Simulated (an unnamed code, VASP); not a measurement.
**SiO2 (amorphous SiO2) in two plane-wave programs**

Wanted: the spread between two codes on one cell, functional and k mesh. Of the first pair: The cell is taken from a series of runs on this material, whose earlier steps may have relaxed, scaled, displaced or heated it; both programs get it as it stands.

Program: the unnamed code. Level of theory: plane waves, with VASP 6.6.1 beside it; PBE. Results are calculated unless marked as measured.

### Step 1. The structure

The cell holds 96 atoms: 32 Si and 64 O. Cell: a = 10.708 Å, b = 10.708 Å, c = 10.708 Å, α = 90.0°, β = 90.0°, γ = 90.0°. As first built, before any earlier steps moved the atoms or strained the cell (in the runner's words): 96 atoms (32 Si, 64 O) placed at random at 2.6 g/cm^3, melted at 5000 K for 10 ps at fixed volume with the Vashishta potential (Vashishta, Kalia, Rino and Ebbsjo, Phys. Rev. B 41, 12197 (1990)). Quenched from 5000 K to 300 K at 50 K/ps and fixed volume, held 5 ps, then minimised at fixed cell.

### Step 2. VASP: single point, PBE, pair 1

With cell and atoms fixed, the geometry can't cause a difference; cores, projectors, grids and the points listed under the comparison can.

Lines of VASP's logs that name or quote its potential files are left out.

INCAR

```
SYSTEM = SiO2
PREC = Accurate
ENCUT = 520
EDIFF = 1E-06
NELM = 120
ISMEAR = -1
SIGMA = 0.025
LREAL = Auto
ALGO = Normal
GGA = PE
NBANDS = 328
LORBIT = 11
LWAVE = .FALSE.
LCHARG = .FALSE.
ISIF = 2
LASPH = .TRUE.
GGA_COMPAT = .FALSE.
EFERMI = MIDGAP
NCORE = 2
```

POSCAR

```
SiO2
1.0
   10.7084000000      0.0000000000      0.0000000000
    0.0000000000     10.7084000000      0.0000000000
    0.0000000000      0.0000000000     10.7084000000
Si O
32 64
Direct
    0.9997000000      0.6078900000      0.7543300000
    0.3039100000      0.1330600000      0.0036400000
    0.6290900000      0.7775300000      0.4718800000
    0.7755300000      0.4369900000      0.7406900000
    0.7098100000      0.0366300000      0.3843000000
    0.0051400000      0.5800800000      0.3981000000
    0.1570900000      0.6202400000      0.0067300000
    0.9313100000      0.3380200000      0.0738200000
    0.6083200000      0.4185600000      0.2524800000
    0.1544100000      0.7415400000      0.5829800000
    0.5507100000      0.7265000000      0.9284800000
    0.1801600000      0.3959500000      0.6970000000
    0.3942200000      0.4188000000      0.5258800000
    0.3425800000      0.7874200000      0.1121800000
    0.5409900000      0.1098600000      0.8701900000
    0.3685100000      0.5873100000      0.7318600000
    0.7550600000      0.5060500000      0.4792000000
    0.1073100000      0.3369500000      0.2911000000
    0.7359300000      0.1080100000      0.1008000000
    0.9650200000      0.9722000000      0.7877900000
    0.9207400000      0.6192300000      0.1471000000
    0.3804500000      0.2236800000      0.2668700000
    0.4412500000      0.6268000000      0.3283500000
    0.6880100000      0.8946500000      0.7361600000
    0.0078400000      0.1101300000      0.4022200000
    0.4556500000      0.1359900000      0.5083000000
    0.1936000000      0.0147600000      0.6064400000
    0.3183900000      0.4066900000      0.9323500000
    0.9723500000      0.2549800000      0.8044600000
    0.6088400000      0.4563600000      0.9805900000
[... 60 atom lines left out ...]
    0.6926500000      0.4148700000      0.8635900000
    0.3767800000      0.1640400000      0.1312100000
    0.2693800000      0.6712900000      0.6553700000
    0.2507500000      0.2936200000      0.2967000000
    0.9618800000      0.8803400000      0.9058200000
    0.9052700000      0.5120500000      0.4865700000
```

KPOINTS

```
Automatic mesh
0
Gamma
1 1 1
0 0 0
```

The projector-augmented-wave data sets are Si and O (PBE family, release 64).

Launch:

```bash
mpirun -np 8 vasp_gam
```

Numbers of over 12 decimals in the logs are rounded to 6 here.

The log of the run:

```text
[banner, memory and clock lines left out]
running    8 mpi-ranks, on    1 nodes
[...]
LDA part: xc-table for (Slater+PW92), standard interpolation
 POSCAR, INCAR and KPOINTS ok, starting setup
[...]
entering main loop
       N       E                     dE             d eps       ncg     rms          rms(c)
DAV:   1     0.469778201258E+04    0.46978E+04   -0.30850E+05   672   0.154E+03
DAV:   2    -0.450608520585E+03   -0.51484E+04   -0.49754E+04   800   0.380E+02
DAV:   3    -0.841674959475E+03   -0.39107E+03   -0.38846E+03   792   0.111E+02
DAV:   4    -0.849304398765E+03   -0.76294E+01   -0.76042E+01   792   0.168E+01
[...]
DAV:  17    -0.744310712281E+03   -0.10452E-05   -0.82106E-05   808   0.236E-02    0.156E-02
DAV:  18    -0.744310711533E+03    0.74846E-06   -0.10705E-05   752   0.815E-03    0.142E-02
DAV:  19    -0.744310710848E+03    0.68411E-06   -0.41017E-06   680   0.422E-03
   1 F= -.74431071E+03 E0= -.74431071E+03  d E =-.257573E-16
```

OUTCAR, selected parts (step 2):

```text
  Total       22.6837333     56.9798734     64.3717389    -12.9836091     -0.5775418      6.6052900
  in kB       29.5972499     74.3461197     83.9908675    -16.9407353     -0.7535642      8.6184410
  external PRESSURE =      62.6447457 kB  Pullay stress =       0.0000000 kB

 POSITION                                       TOTAL-FORCE (eV/Angst)
 -----------------------------------------------------------------------------------
     10.70519      6.50953      8.07767         0.017887     -0.419362      0.529121
      3.25439      1.42486      0.03898         1.391647     -0.511088     -0.043588
      6.73655      8.32610      5.05308         0.545246     -0.293880      0.087810
      8.30469      4.67946      7.93160         0.204767     -0.342616      0.519559
      7.60093      0.39225      4.11524         0.076783      0.313852      0.163268
      0.05504      6.21173      4.26301         0.083570     -0.331843     -0.468494
      1.68218      6.64178      0.07207        -0.721155      0.219237     -0.001630
      9.97284      3.61965      0.79049        -0.250905     -0.510850      0.479113
      6.51413      4.48211      2.70366        -1.104101      0.190428      0.412759
      1.65348      7.94071      6.24278         0.215998     -0.242393      0.217617
      5.89722      7.77965      9.94254         0.082052      0.054270      0.065822
      1.92923      4.23999      7.46375        -1.801549     -0.418211     -1.626302
[...]
4.33123      0.62965      9.83427        -1.372411     -1.589526      0.716121
[...]
-----------------------------------------------------------------------------------
    total drift:                               -0.021133      0.007877     -0.023596

  FREE ENERGIE OF THE ION-ELECTRON SYSTEM (eV)
  ---------------------------------------------------
  free  energy   TOTEN  =      -744.3107108485 eV

  energy  without entropy=     -744.3107108485  energy(sigma->0) =     -744.31071085

[... 3 further parts left out ...]
[key lines of the parts left out:]
E-fermi :   5.2110
```

The run ends at a pressure of 6.26 GPa, with forces up to 3.8 eV/Å.

### Step 3. The unnamed code: single point, PBE, pair 1

The unnamed code runs on its default PAW (the set named soft_2) files.

The same cell, functional, mesh and smearing now go to the unnamed code, which takes its cutoff from its data sets.

input.yaml

```yaml
crystal:
  lattice:
    - [10.7084, 0.0, 0.0]
    - [0.0, 10.7084, 0.0]
    - [0.0, 0.0, 10.7084]
  atoms:
    - { symbol: Si, position: [0.9997, 0.60789, 0.75433] }
    - { symbol: Si, position: [0.30391, 0.13306, 0.00364] }
    - { symbol: Si, position: [0.62909, 0.77753, 0.47188] }
    - { symbol: Si, position: [0.77553, 0.43699, 0.74069] }
    - { symbol: Si, position: [0.70981, 0.03663, 0.3843] }
    - { symbol: Si, position: [0.00514, 0.58008, 0.3981] }
    - { symbol: Si, position: [0.15709, 0.62024, 0.00673] }
    - { symbol: Si, position: [0.93131, 0.33802, 0.07382] }
    - { symbol: Si, position: [0.60832, 0.41856, 0.25248] }
    - { symbol: Si, position: [0.15441, 0.74154, 0.58298] }
    - { symbol: Si, position: [0.55071, 0.7265, 0.92848] }
    - { symbol: Si, position: [0.18016, 0.39595, 0.697] }
    - { symbol: Si, position: [0.39422, 0.4188, 0.52588] }
    - { symbol: Si, position: [0.34258, 0.78742, 0.11218] }
    - { symbol: Si, position: [0.54099, 0.10986, 0.87019] }
    - { symbol: Si, position: [0.36851, 0.58731, 0.73186] }
    - { symbol: Si, position: [0.75506, 0.50605, 0.4792] }
    - { symbol: Si, position: [0.10731, 0.33695, 0.2911] }
    - { symbol: Si, position: [0.73593, 0.10801, 0.1008] }
    - { symbol: Si, position: [0.96502, 0.9722, 0.78779] }
    - { symbol: Si, position: [0.92074, 0.61923, 0.1471] }
    - { symbol: Si, position: [0.38045, 0.22368, 0.26687] }
    - { symbol: Si, position: [0.44125, 0.6268, 0.32835] }
    - { symbol: Si, position: [0.68801, 0.89465, 0.73616] }
    - { symbol: Si, position: [0.00784, 0.11013, 0.40222] }
    - { symbol: Si, position: [0.45565, 0.13599, 0.5083] }
    - { symbol: Si, position: [0.1936, 0.01476, 0.60644] }
    - { symbol: Si, position: [0.31839, 0.40669, 0.93235] }
    - { symbol: Si, position: [0.97235, 0.25498, 0.80446] }
    - { symbol: Si, position: [0.60884, 0.45636, 0.98059] }
[... 60 atom lines left out ...]
    - { symbol: O, position: [0.69265, 0.41487, 0.86359] }
    - { symbol: O, position: [0.37678, 0.16404, 0.13121] }
    - { symbol: O, position: [0.26938, 0.67129, 0.65537] }
    - { symbol: O, position: [0.25075, 0.29362, 0.2967] }
    - { symbol: O, position: [0.96188, 0.88034, 0.90582] }
    - { symbol: O, position: [0.90527, 0.51205, 0.48657] }
kpoints:
  mp_grid: { grid: [1, 1, 1] }
hamiltonian:
  xc: pbe
scf:
  occupations: { method: fermi_dirac, width: 0.025 }
output:
  forces: true
```

Launch:

```bash
dft run input.yaml --threads 4 --pin off --max-ram 8192MiB --backend cpu --events-out ev --progress --plain --runs-dir out
```

The log of the run:

```text
Engine: dft, aarch64-unknown-linux-gnu
Pseudopotentials: kind: paw
Pseudopotential: Si, paw, valence charge 4, recommended cutoff 420 eV (normal), Si.paw
Pseudopotential: O, paw, valence charge 6, recommended cutoff 420 eV (normal), O.paw
Functional definition: PBE
  parameter kappa = 0.804
  parameter beta = 0.066725
  exchange = pbe_x(kappa = kappa, mu = beta*pi^2/3)
  correlation = pbe_c(beta = beta)
Crystal: 96 atoms, lattice volume = 1227.930 Å³
Basis set: ecut = 420 eV, 23871 PW (Γ), exchange–correlation on 144×144×144 points (8 copies of the dense FFT grid, shifted against one another)
Bands: 352, of which v1, the nominal top of the filled ones, is band 256 counted from 1 (255 counted from 0)
Symmetry: 1 space group operations
Space group: P1 (ITA 1), of the structure as read, at distance tolerance 1.1e-4 Å
k-points: 1
Non-local potential: Si, projectors of the file, l = 0: 2, l = 1: 2, l = 2: 2
Non-local potential: O, projectors of the file, l = 0: 2, l = 1: 2, l = 2: 1
PAW form: soft (Blöchl's): semilocal exchange-correlation on the pseudo side does not see the compensation charge
PAW one-centre angular grid: Si, 110 points (default); XC on 64 Gauss nodes
PAW one-centre angular grid: O, 110 points (default); XC on 64 Gauss nodes
Initial density: superposition of atomic densities (neutral atoms: chi_scale 0, normalization atom), corrected by the library's trained network
Initial wavefunctions: pseudopotential atomic-orbital guess
Functional: x = pbe(κ = 0.804, μ = 0.219515), c = pbe(β = 0.066725)
SCF iter   1: F=—  HF=-56756.063850 eV  |F-HF|=—  |Δ(HF+E_count)|=         —  Δρ=3.94e-3  dr2=4.12e-1  ethr=1.77e-3  ⟨swp⟩=7.0  Hψ=1700  notcnv=0  defer=44
preconditioner: auto → Resta (q_TF=auto, 2.358 Å⁻¹)  ε∞=3.1  [insulator: Δε(μ)=2.825 eV  Ē_g=16.659 eV  σ=0.025 eV  W_gap=1.00  n_scr=256 (ndim 8)  ℏωp=24.0 eV  f_vac=0.148  D(μ)=0.00/eV (n_scr^D=0)  ε∞_Penn≈3.1]
SCF iter   2: F=—  HF=-56755.974976 eV  |F-HF|=—  |Δ(HF+E_count)|=   8.89e-2  Δρ=2.32e-3  dr2=9.21e-2  ethr=8.04e-5  ⟨swp⟩=3.0  Hψ=603  notcnv=0  defer=92
SCF iter   3: F=—  HF=-56755.955228 eV  |F-HF|=—  |Δ(HF+E_count)|=   1.97e-2  Δρ=8.90e-4  dr2=3.22e-2  ethr=1.80e-5  ⟨swp⟩=2.0  Hψ=539  notcnv=0  defer=37
automatic band count: iteration 3 solves 297 bands in place of 352: the levels show a gap, and the empty bands left out lie too high to hold charge; the band table lists the bands solved (type scf.n_extra_bands for more)
SCF iter   4: F=—  HF=-56755.945313 eV  |F-HF|=—  |Δ(HF+E_count)|=   9.92e-3  Δρ=4.62e-4  dr2=2.63e-3  ethr=6.29e-6  ⟨swp⟩=3.0  Hψ=460  notcnv=0  defer=37
SCF iter   5: F=—  HF=-56755.945065 eV  |F-HF|=—  |Δ(HF+E_count)|=   2.48e-4  Δρ=2.07e-4  dr2=4.60e-4  ethr=5.13e-7  ⟨swp⟩=2.0  Hψ=598  notcnv=0  defer=37
SCF iter   6: F=—  HF=-56755.945102 eV  |F-HF|=—  |Δ(HF+E_count)|=   3.75e-5  Δρ=4.63e-5  dr2=2.26e-5  ethr=8.98e-8  ⟨swp⟩=2.0  Hψ=516  notcnv=0  defer=37
SCF iter   7: F=—  HF=-56755.946600 eV  |F-HF|=—  |Δ(HF+E_count)|=   1.50e-3  Δρ=2.57e-5  dr2=5.96e-6  ethr=4.42e-9  ⟨swp⟩=2.0  Hψ=516  notcnv=0  defer=37
SCF iter   8: F=—  HF=-56755.946601 eV  |F-HF|=—  |Δ(HF+E_count)|=   9.74e-7  Δρ=6.45e-6  dr2=4.52e-7  ethr=1.16e-9  ⟨swp⟩=2.0  Hψ=516  notcnv=0  defer=37
SCF iter   9: F=-56755.946601 eV  HF=-56755.946601 eV  |F-HF|=1.14e-8  |Δ(HF+E_count)|=   4.37e-7  Δρ=2.51e-6  dr2=6.46e-8  ethr=1.95e-11  ⟨swp⟩=5.0  Hψ=1009  notcnv=0
SCF 1 converged in 9 iterations: F = -56755.946601 eV  dr2 = 6.46e-8
  greatest PAW one-centre occupation: 0.869 electrons in one spin orbital (limit 2), on the O atom at site 45 (counted from 0), in its partial waves of l = 0
SCF converged after 9 iterations
Free energy (F): -56755.946601 eV
Harris-Foulkes:  -56755.946601 eV  (|F-HF|=1.14e-8)
Internal energy: -56755.946601 eV  (E = F + TS)
E sigma→0 (E₀):  -56755.946601 eV
Fermi energy:    6.635025 eV
--- Per-component energies (eV) ---
  E_band       = -2259.028361
  E_kinetic    = 12906.338016
  E_local      = -34458.424281  (includes V_loc(G=0)·N_el)
  E_nonlocal   = 3850.088125
  E_hartree    = 12746.243707
  E_xc         = -6542.668568
  E_vxc        = -7595.875627  (∫ρ·V_xc dr)
  E_paw        = -26602.346271  (= ΣΔE_a)
  E_vpaw       = -2453.799235  (= ΣTr[D̂ρ^β])
  E_aug_tail   = 0.165536  (compensation charges beyond the density's cutoff)
  E_ewald      = -18655.342865
  E_smearing   = -0.000000  (= −TS)
  E_closure    = -0.000000  (closes the sum)
  Σ components = -56755.946601   (vs F -56755.946601, Δ=0.00e0)
--- Forces (eV/Å), atoms counted from 1 ---
  atom   1  Si     0.05445748    -0.44104940     0.51042358
  atom   2  Si     1.42147656    -0.50867733    -0.02112495
  atom   3  Si     0.54348991    -0.29410749     0.08788017
  atom   4  Si     0.25770299    -0.33127432     0.51284760
  atom   5  Si     0.05934630     0.29487769     0.14634474
  atom   6  Si     0.03188172    -0.35931490    -0.48190049
  atom   7  Si    -0.71078414     0.22097591     0.00055165
  atom   8  Si    -0.22620346    -0.50874852     0.48288809
  atom   9  Si    -1.13500612     0.23428306     0.40896596
  atom  10  Si     0.16860618    -0.25496913     0.25478223
  atom  11  Si     0.06868416     0.02452500     0.06325311
  atom  12  Si    -1.81629738    -0.39209171    -1.61206756
  atom  13  Si     0.34317679    -0.20359253    -0.11593307
  atom  14  Si     0.03022386    -0.16337293     0.03879719
  atom  15  Si    -0.48478648     3.47959270    -1.57209396
  atom  16  Si     1.08805245     2.41847762    -1.20138451
  atom  17  Si    -0.01937311     1.01751197    -0.35808606
  atom  18  Si     0.16736391    -0.32795098    -0.12370640
  atom  19  Si    -0.57038704    -0.07501715    -0.74513593
  atom  20  Si    -0.08549818    -0.05490768    -0.50779884
  atom  21  Si     0.69571313    -0.44665395    -0.20631973
  atom  22  Si     0.33870235     0.29191588    -0.34299426
  atom  23  Si     0.53646622    -0.15713319    -0.13049581
  atom  24  Si    -0.26220322     0.92125019     0.02453165
[...]
atom  89  O     -0.21340799     0.18106539     0.35670769
  atom  90  O      0.29059904    -0.26440612    -0.40346456
  atom  91  O      0.03410576    -0.09615526     0.09668857
  atom  92  O      0.41445475    -0.09414452     0.37491237
  atom  93  O      0.16583081    -0.29788148     0.27590128
  atom  94  O     -0.12196295     0.49947164     0.24848044
  atom  95  O      0.43094709    -0.60541762    -0.37319816
  atom  96  O      0.41720199    -0.44088241     0.94423743
  max |Σ_I F_I| component: 1.40e-4 eV/Å
```

Wall time 12 s (4 threads of Arm Neoverse V1, shared host); peak memory 1.4 GiB.

In the SCF lines HF is the Harris–Foulkes energy and dr2 the Hartree energy of the density residual, in eV; the loop may stop once dr2 is under the threshold and the program's other checks hold. Hψ counts applications of the Hamiltonian.

### Step 4. Side by side

Known differences besides the potentials themselves: the cutoff is 420 eV in the unnamed code and 520 eV in VASP (PREC = Accurate, projectors in real space). Total energies have different zeros and are not compared.

Both answers:

```
              quantity  unnamed  VASP  difference
gap on the k mesh (eV)   1.953  1.943      +0.010
```

Forces on 9 of the 96 atoms, those with the largest forces and the largest differences (eV/Å; atoms numbered as in POSCAR):

```
atom         unnamed x, y, z            VASP x, y, z
Si12  -1.816, -0.392, -1.612  -1.802, -0.418, -1.626
Si15   -0.485, 3.480, -1.572   -0.441, 3.396, -1.528
Si16    1.088, 2.418, -1.201    1.087, 2.453, -1.171
Si26    0.072, -0.146, 0.795    0.105, -0.171, 0.873
Si28    1.861, -1.772, 2.807    1.875, -1.798, 2.805
 O36   -1.394, -1.565, 0.733   -1.372, -1.590, 0.716
 O49    0.934, -0.266, 1.529    0.917, -0.279, 1.505
 O50    0.147, -0.251, 0.212    0.105, -0.126, 0.144
 O53   -1.080, 0.904, -0.762   -1.086, 0.889, -0.762
```

The forces differ by 20 meV/Å r.m.s., which is 3.1 % of the r.m.s. force of 0.625 eV/Å (both taken over all components). A gap on the mesh is an upper bound, since the band edges may lie between its points.

### Step 5. The unnamed code: single point, PBE, pair 2

With cell and atoms fixed, the geometry can't cause a difference; cores, projectors, grids and the points listed under the comparison can.

The cell is taken from a series of runs on this material, whose earlier steps may have relaxed, scaled, displaced or heated it; both programs get it as it stands.

input.yaml

```yaml
crystal:
  lattice:
    - [10.7084, 0.0, 0.0]
    - [0.0, 10.7084, 0.0]
    - [0.0, 0.0, 10.7084]
  atoms:
    - { symbol: Si, position: [0.00571, 0.60569, 0.75847] }
    - { symbol: Si, position: [0.29484, 0.1246, 0.00258] }
    - { symbol: Si, position: [0.62888, 0.78439, 0.47862] }
    - { symbol: Si, position: [0.78099, 0.43921, 0.73966] }
    - { symbol: Si, position: [0.70619, 0.03651, 0.38319] }
    - { symbol: Si, position: [0.00653, 0.57952, 0.39622] }
    - { symbol: Si, position: [0.1713, 0.59082, 0.00812] }
    - { symbol: Si, position: [0.9314, 0.33398, 0.07619] }
    - { symbol: Si, position: [0.60513, 0.42986, 0.24813] }
    - { symbol: Si, position: [0.15508, 0.7363, 0.58658] }
    - { symbol: Si, position: [0.54882, 0.73779, 0.92742] }
    - { symbol: Si, position: [0.17784, 0.39361, 0.68874] }
    - { symbol: Si, position: [0.40001, 0.417, 0.5311] }
    - { symbol: Si, position: [0.34019, 0.77692, 0.11713] }
    - { symbol: Si, position: [0.52388, 0.12707, 0.88287] }
    - { symbol: Si, position: [0.37671, 0.58801, 0.72949] }
    - { symbol: Si, position: [0.75477, 0.51225, 0.47982] }
    - { symbol: Si, position: [0.10722, 0.33402, 0.29244] }
    - { symbol: Si, position: [0.7355, 0.10233, 0.10117] }
    - { symbol: Si, position: [0.96026, 0.97742, 0.78737] }
    - { symbol: Si, position: [0.93106, 0.61211, 0.14436] }
    - { symbol: Si, position: [0.38159, 0.22763, 0.26129] }
    - { symbol: Si, position: [0.44507, 0.63059, 0.33543] }
    - { symbol: Si, position: [0.67304, 0.92604, 0.73791] }
    - { symbol: Si, position: [0.0032, 0.10631, 0.39535] }
    - { symbol: Si, position: [0.45125, 0.13352, 0.50151] }
    - { symbol: Si, position: [0.19222, 0.01014, 0.60132] }
    - { symbol: Si, position: [0.35015, 0.37235, 0.92313] }
    - { symbol: Si, position: [0.97414, 0.25842, 0.80651] }
    - { symbol: Si, position: [0.61563, 0.47471, 0.97554] }
[... 60 atom lines left out ...]
    - { symbol: O, position: [0.69425, 0.41332, 0.86102] }
    - { symbol: O, position: [0.37534, 0.16633, 0.12518] }
    - { symbol: O, position: [0.26989, 0.65891, 0.65208] }
    - { symbol: O, position: [0.25301, 0.29689, 0.29952] }
    - { symbol: O, position: [0.96049, 0.87583, 0.89962] }
    - { symbol: O, position: [0.90647, 0.51373, 0.48993] }
kpoints:
  mp_grid: { grid: [1, 1, 1] }
hamiltonian:
  xc: pbe
scf:
  occupations: { method: fermi_dirac, width: 0.025 }
output:
  forces: true
  stress: true
  populations: true
  dos:
    method: { smearing: { sigma: 0.08 } }
    de: 0.05
    projected: { site_lists: { O: [O], Si: [Si] } }
  eigenvalues: true
  write_density: true
  write_potential: true
  volumetric_format: npy
```

The log of the run:

```text
[...]
Crystal: 96 atoms, lattice volume = 1227.930 Å³
Basis set: ecut = 420 eV, 23871 PW (Γ), exchange–correlation on 144×144×144 points (8 copies of the dense FFT grid, shifted against one another)
Bands: 352, of which v1, the nominal top of the filled ones, is band 256 counted from 1 (255 counted from 0)
Symmetry: 1 space group operations
[...]
k-points: 1
[...]
--- Löwdin populations: 96 sites ---
  site symbol       q [e]
     0     Si      2.2289
     1     Si      2.2467
     2     Si      2.2108
     3     Si      2.2163
     4     Si      2.2159
     5     Si      2.2148
     6     Si      2.2601
     7     Si      2.2218
[...]
92      O      6.7858
    93      O      6.7867
    94      O      6.7823
    95      O      6.7811
  spilling = 0.013647 (of n_electrons = 512.000000)
[key lines of the parts left out:]
SCF converged after 9 iterations
Free energy (F): -56758.329569 eV
Fermi energy:    5.454916 eV
P = ⅓ Tr σ = 1.4560 GPa (14.560 kbar)
```

Run time: 20 s. Hardware: 4 threads of Arm Neoverse V1, shared host; peak memory 1.4 GiB.

[end of part 1 of 2]

[Lines on the potential files, build, host, timing and source positions are cut from VASP's logs without a mark.]

[Logs are printed without paths, hosts, clocks, repeated set-up lines and the standing remarks that a program may print on its own settings, such as how far it seeks lower states.]

[Hosts, paths, dates, database ids (printed as entryN), source tags and the programs' standing remarks are cut or masked in the printed files.]

[VASP runs that did not converge can be left out without a line of their own.]
